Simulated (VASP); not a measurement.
# MnRh2 in VASP: single point with PBE

Aim: the single point of MnRh2 with PBE.

Everything below comes from runs of VASP 6.6.1. Logs are shortened: lines on timing, memory, paths and dates and some standing lists are left out, and cuts for length are marked.

## 1. The cell of the first run

The cell holds a slab with vacuum, 3 atoms: a = 2.684 Å, b = 2.684 Å, c = 18.294 Å, α = 90.00°, β = 90.00°, γ = 120.00°.

## 2. Single point, PBE, collinear spin

INCAR

```
  PREC = Accurate
  ENCUT = 520
  EDIFF = 1E-6
  ISMEAR = -1
  SIGMA = 0.1
  LREAL = False
  LASPH = True
  NELM = 150
  ALGO = Normal
  ISIF = 2
  LWAVE = False
  LCHARG = False
  ISPIN = 2
  MAGMOM = -0.5 0 3.3
  LORBIT = 11
  LMAXMIX = 4
  GGA = PE
  NBANDS = 32
```

KPOINTS

```
regular mesh
0
Gamma
  20 20 1
```

POSCAR

```
MnRh2
1.0
    2.6839650000      0.0000000000      0.0000000000
   -1.3419830000      2.3243820000      0.0000000000
    0.0000000000      0.0000000000     18.2941210000
Rh Mn
2 1
Direct
    0.0000000000      0.0000000000      0.3826370000
    0.6666670000      0.3333330000      0.5024260000
    0.3333330000      0.6666670000      0.6173630000
```

Potentials or basis: VASP PAW PBE potentials, release 64 (Rh_pv, Mn_pv).

Launch:

```
> cat potpaw_PBE.64/Rh_pv/POTCAR potpaw_PBE.64/Mn_pv/POTCAR > POTCAR
> mpirun -np 1 vasp_std > vasp.out
```

OUTCAR:

```text
PREC = Accurate
   ENCUT = 520
   EDIFF = 1E-6
   ISMEAR = -1
   LREAL = False
   LASPH = True
   NELM = 150
   ISIF = 2
   ISPIN = 2
   LORBIT = 11
   GGA = PE

 ion  position               nearest neighbor table
   1  0.000  0.000  0.383-   2 2.68   2 2.68   2 2.68
   2  0.667  0.333  0.502-   3 2.61   3 2.61   3 2.61   1 2.68   1 2.68   1 2.68
   3  0.333  0.667  0.617-   2 2.61   2 2.61   2 2.61

  LATTYP: Found a hexagonal cell.
 ALAT       =     2.6839650000
 C/A-ratio  =     6.8160803140

  Lattice vectors:

 A1 = (   2.6839650000,   0.0000000000,   0.0000000000)
 A2 = (  -1.3419830000,   2.3243820000,   0.0000000000)
 A3 = (   0.0000000000,   0.0000000000,  18.2941210000)

Analysis of symmetry for initial positions (statically):
=====================================================================
 Subroutine PRICEL returns:
 Original cell was already a primitive cell.

 Routine SETGRP: Setting up the symmetry group for a
 hexagonal supercell.

 Subroutine GETGRP returns: Found  6 space group operations
 (whereof  6 operations were pure point group operations)
 out of a pool of 24 trial point group operations.

The static configuration has the point symmetry C_3v.

Analysis of symmetry for dynamics (positions and initial velocities):
=====================================================================
 Subroutine PRICEL returns:
 Original cell was already a primitive cell.

 Routine SETGRP: Setting up the symmetry group for a
 hexagonal supercell.

 Subroutine GETGRP returns: Found  6 space group operations
 (whereof  6 operations were pure point group operations)
 out of a pool of 24 trial point group operations.

The dynamic configuration has the point symmetry C_3v.

Analysis of structural, dynamic, and magnetic symmetry:
=====================================================================
 Subroutine PRICEL returns:
 Original cell was already a primitive cell.

 Routine SETGRP: Setting up the symmetry group for a
 hexagonal supercell.

 Subroutine GETGRP returns: Found  6 space group operations
 (whereof  6 operations were pure point group operations)
 out of a pool of 24 trial point group operations.

The overall configuration has the point symmetry C_3v.

 Subroutine INISYM returns: Found  6 space group operations
 (whereof  6 operations are pure point group operations),
 and found     1 'primitive' translations

----------------------------------------------------------------------------------------

                                     Primitive cell

  volume of cell :     114.1290

  direct lattice vectors                    reciprocal lattice vectors
     2.683965000  0.000000000  0.000000000     0.372583100  0.215111021  0.000000000
    -1.341983000  2.324382000  0.000000000     0.000000000  0.430221883  0.000000000
     0.000000000  0.000000000 18.294121000     0.000000000  0.000000000  0.054662369

  length of vectors
     2.683965000  2.683965360 18.294121000     0.430221940  0.430221883  0.054662369

  position of ions in fractional coordinates (direct lattice)
     0.000000000  0.000000000  0.382637000
     0.666667000  0.333333000  0.502426000
     0.333333000  0.666667000  0.617363000

  ion indices of the primitive-cell ions
   primitive index   ion index
                 1           1
                 2           2
                 3           3

----------------------------------------------------------------------------------------

 KPOINTS: regular mesh

Automatic generation of k-mesh.
 Grid dimensions read from file:
 generate k-points for:   20   20    1

 Generating k-lattice:

  Cartesian coordinates                     Fractional coordinates (reciprocal lattice)
     0.018629155  0.010755551  0.000000000     0.050000000  0.000000000  0.000000000
     0.000000000  0.021511094  0.000000000     0.000000000  0.050000000  0.000000000
     0.000000000  0.000000000  0.054662369     0.000000000  0.000000000  1.000000000

  Length of vectors
     0.021511097  0.021511094  0.054662369

  Shift w.r.t. Gamma in fractional coordinates (k-lattice)
     0.000000000  0.000000000  0.000000000

 Subroutine IBZKPT returns following result:
 ===========================================

 Found     44 irreducible k-points:

 Following reciprocal coordinates:
            Coordinates               Weight
  0.000000  0.000000  0.000000      1.000000
  0.050000  0.000000  0.000000      6.000000
  0.100000 -0.000000  0.000000      6.000000
  0.150000  0.000000  0.000000      6.000000
  0.200000 -0.000000  0.000000      6.000000
  0.250000  0.000000  0.000000      6.000000
[... 16 lines left out ...]
  0.200000  0.100000  0.000000     12.000000
  0.250000  0.100000  0.000000     12.000000
 [... further k-points ...]
   k-points           NKPTS =     44   k-points in BZ     NKDIM =     44   number of bands    NBANDS=     32
   number of dos      NEDOS =    301   number of ions     NIONS =      3
   total plane-waves  NPLWV =  56000
   dimension x,y,z NGX =    20 NGY =   20 NGZ =  140
   dimension x,y,z NGXF=    40 NGYF=   40 NGZF=  280
   ions per type =               2   1
   NGX,Y,Z   is equivalent  to a cutoff of  12.39, 12.39, 12.72 a.u.
   NGXF,Y,Z  is equivalent  to a cutoff of  24.78, 24.78, 25.44 a.u.
 SYSTEM =  unknown system
   PREC   = accura    normal or accurate (medium, high low for compatibility)
   ISTART =      0    job   : 0-new  1-cont  2-samecut
   ICHARG =      2    charge: 1-file 2-atom 10-const
   ISPIN  =      2    spin polarized calculation?
   LNONCOLLINEAR =      F non collinear calculations
   LSORBIT =      F    spin-orbit coupling
   LASPH  =      T    aspherical Exc in radial PAW
   ENCUT  =  520.0 eV  38.22 Ry    6.18 a.u.   4.99  4.99 34.01*2*pi/ulx,y,z
   NELM   =    150;   NELMIN=  2; NELMDL= -5     # of ELM steps
   EDIFF  = 0.1E-05   stopping-criterion for ELM
   LREAL  =      F    real-space projection
   EDIFFG = 0.1E-04   stopping-criterion for IOM
   NSW    =      0    number of steps for IOM
   IBRION =     -1    ionic relax: 0-MD 1-quasi-New 2-CG
   NFREE  =      0    steps in history (QN), initial steepest desc. (CG)
   ISIF   =      2    stress and relaxation
   ISYM   =      2    0-nonsym 1-usesym 2-fastsym
   POTIM  = 0.5000    time-step for ionic-motion
   TEBEG  =    0.0;   TEEND  =   0.0 temperature during run
   PSTRESS=    0.0 pullay stress
   NELECT =      43.0000    total number of electrons
   NUPDOWN=      -1.0000    fix difference up-down
   EMIN   =  10.00;   EMAX   =-10.00  energy-range for DOS
   EFERMI =   0.00;   METHOD = LEGACY
   ISMEAR =    -1;   SIGMA  =   0.10  broadening in eV -4-tet -1-fermi 0-gaus
   EFERMI_NEDOS =   21; number of points for ismear=-14 and -15
   IALGO  =     38    algorithm
   IMIX   =      4    mixing-type and parameters
     AMIX     =   0.40;   BMIX     =  1.00
     AMIX_MAG =   1.60;   BMIX_MAG =  1.00
  volume/ion in A,a.u.               =      38.04       256.73
  Fermi-wavevector in a.u.,A,eV,Ry     =   1.182403  2.234419 19.022004  1.398078
  Thomas-Fermi vector in A             =   2.318658
   LORBIT       =     11    0 simple, 1 ext, 2 COOP (PROOUT), +10 PAW based schemes
   GGA     = PE    functional components
   LHFCALC =     F    Hartree Fock is set to
   AEXX    =    0.0000 exact exchange contribution
   IVDW    =     0    specifies the selected vdW correction
   LEPSILON=     F    determine dielectric tensor
   LRPA    =     F    only Hartree local field effects (RPA)
 spin polarized calculation
  energy-cutoff  :      520.00
  volume of cell :      114.13
 maximum number of plane-waves:      3113
 NGX is ok and might be reduce to    20
   NGX =  9   NGY =  9   NGZ = 69

 number of electron      42.9999994 magnetization       2.9427509

 Free energy of the ion-electron system (eV)
  ---------------------------------------------------
  ext. energy  EPLUGINS =         0.00000000
  ---------------------------------------------------
  free energy    TOTEN  =       -21.69771029 eV

  energy without entropy =      -21.52405940  energy(sigma->0) =      -21.61088485

 E-fermi :   0.8482     XC(G=0):  -5.8833

 val. band max:        0.8472792753   @ k =   0.3000   0.2000   0.0000
 cond. band min:       0.8509174946   @ k =   0.3000   0.1000   0.0000
 fundamental gap:      0.0036382193
 Fermi energy:         0.8481833768

 spin component 1

 k-point     1 :       0.0000    0.0000    0.0000
  band No.  band energies     occupation
      1     -48.6697      1.00000
      2     -48.3737      1.00000
      3     -48.3737      1.00000
      4     -45.7327      1.00000
      5     -45.4439      1.00000
      6     -45.4439      1.00000
[... 24 lines left out ...]
     31       6.8642      0.00000
     32       8.8729      0.00000
[... 774 lines left out ...]
      2     -48.5434      1.00000
      3     -48.4252      1.00000
      4     -45.8314      1.00000
      5     -45.6691      1.00000
      6     -45.5620      1.00000
[... 24 lines left out ...]
     31       9.2330      0.00000
     32      11.4649      0.00000

 [... further k-points ...]

 spin component 2

 k-point     1 :       0.0000    0.0000    0.0000
  band No.  band energies     occupation
      1     -45.9408      1.00000
      2     -45.5310      1.00000
      3     -45.5310      1.00000
      4     -45.4476      1.00000
      5     -45.3097      1.00000
      6     -45.3097      1.00000
[... 24 lines left out ...]
     31       7.0779      0.00000
     32       9.0827      0.00000
[... 774 lines left out ...]
      2     -45.8641      1.00000
      3     -45.6727      1.00000
      4     -45.6310      1.00000
      5     -45.4244      1.00000
      6     -45.4160      1.00000
[... 24 lines left out ...]
     31       9.4375      0.00000
     32      11.8973      0.00000

 [... further k-points ...]
[... 5 lines left out ...]
  --------------------------------------------------------------------------------------
  -------------------------------------------------------------------------------------
  Total        0.4266589      0.4266589      0.9457218     -0.0000001      0.0000000     -0.0000000
  in kB        5.9895675      5.9895682     13.2763308     -0.0000013      0.0000000     -0.0000000
  external PRESSURE =       8.4184888 kB  Pullay stress =       0.0000000 kB

 VOLUME and BASIS-vectors are now :
 -----------------------------------------------------------------------------
  energy-cutoff  :      520.00
  volume of cell :      114.13
      direct lattice vectors                 reciprocal lattice vectors
     2.683965000  0.000000000  0.000000000     0.372583100  0.215111021  0.000000000
    -1.341983000  2.324382000  0.000000000     0.000000000  0.430221883  0.000000000
     0.000000000  0.000000000 18.294121000     0.000000000  0.000000000  0.054662369

 POSITION                                       TOTAL-FORCE (eV/Angst)
 -----------------------------------------------------------------------------------
      0.00000      0.00000      7.00001         0.000000      0.000000     -0.272591
      1.34198      0.77479      9.19144        -0.000000      0.000000      0.098532
     -0.00000      1.54959     11.29411         0.000000     -0.000000      0.174059
 -----------------------------------------------------------------------------------
    total drift:                               -0.000530      0.000307     -0.000912

  FREE ENERGIE OF THE ION-ELECTRON SYSTEM (eV)
  ---------------------------------------------------
  free  energy   TOTEN  =       -21.6977102883 eV

  energy  without entropy=      -21.5240594044  energy(sigma->0) =      -21.61088485

 total charge

# of ion       s       p       d       tot
------------------------------------------
    1        0.397   6.215   7.092  13.704
    2        0.420   6.304   7.106  13.830
    3        0.356   6.224   5.009  11.589
--------------------------------------------------
tot          1.174  18.743  19.206  39.123

 magnetization (x)

# of ion       s       p       d       tot
------------------------------------------
    1       -0.006   0.001  -0.496  -0.501
    2       -0.009  -0.005  -0.131  -0.145
    3        0.012   0.036   3.308   3.356
--------------------------------------------------
tot         -0.004   0.033   2.680   2.710
```

Run time: 10 min. Hardware: 1 thread of Intel Xeon Platinum 8488C (Sapphire Rapids), shared host; peak memory 0.43 GiB.

Results:

| Property | Result |
| --- | --- |
| Free energy | -21.6977 eV |
| Largest force | 0.273 eV/Å |
| Net moment | 2.94 μB per cell |
| Site moments | Rh -0.50, -0.14; Mn +3.36 μB |
| Valence electrons inside the program's atomic spheres | Rh 13.70, 13.83; Mn 11.59 |

Forces on the atoms (eV/Å):
```
Rh   0.000  0.000 -0.273
Rh   0.000  0.000  0.099
Mn   0.000  0.000  0.174
```

Levels at points of the mesh, in eV from the Fermi level:
Spin up:
```csv
k point,band 20,band 21,band 22,band 23,band 24,band 25,band 26,band 27
"(0.00, 0.00, 0.00)",-2.07,-1.11,-1.11,-0.92,-0.45,-0.45,0.52,0.52
"(0.50, 0.00, 0.00)",-0.22,0.03,0.31,0.84,1.32,1.35,3.29,3.93
```
Spin down:
```tsv
k point	band 17	band 18	band 19	band 20	band 21	band 22	band 23	band 24
(0.00, 0.00, 0.00)	-2.53	-1.00	-1.00	-0.83	-0.06	-0.06	0.36	0.95
(0.50, 0.00, 0.00)	-0.50	-0.37	0.31	0.73	0.99	1.45	2.08	2.19
```
